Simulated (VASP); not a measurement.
Here is the system:

```
CELL_PARAMETERS angstrom
      3.70131     0.00000     0.00000
      0.00000     3.70131     0.00000
      0.00000     0.00000     3.70131
ATOMIC_POSITIONS crystal
  Cu 0.00000 0.50000 0.50000
  Cu 0.50000 0.00000 0.50000
  Cu 0.50000 0.50000 0.00000
  Au 0.00000 0.00000 0.00000
```

These are MS2 meta-GGA, VASP's PBE PAW potentials (set 64) (plane waves; VASP 6.6.1) values and carry that method's errors. Numerical set-up: 520 eV cut-off, 9×9×9 Γ-centred mesh, tetrahedra with Blöchl corrections, potentials Cu Au.

Q: Give the energies of bands 11 to 24 at the high-symmetry points, in eV from the Fermi level.

A: 
```csv
band,Γ,X,M,R
11,-2.44,-3.52,-3.48,-3.12
12,-2.44,-2.81,-3.39,-3.12
13,-1.85,-2.62,-3.39,-1.78
14,-1.73,-2.62,-2.67,-1.78
15,-1.73,-2.42,-2.60,-1.78
16,-1.61,-2.42,-2.60,-1.67
17,-1.61,-2.42,-2.42,-1.67
18,-1.61,-2.42,-2.42,-1.67
19,-1.39,-2.17,-2.29,-1.66
20,-1.39,-2.05,-2.26,-1.66
21,-1.39,-1.60,-0.59,-1.32
22,1.11,-1.39,-0.59,-1.31
23,1.11,5.87,-0.39,-1.31
24,1.11,5.87,0.35,-1.31
```

It has no gap at this level: it comes out as a metal or semimetal.

The compound is Cu3Au in the L1_2 structure. It was relaxed first.
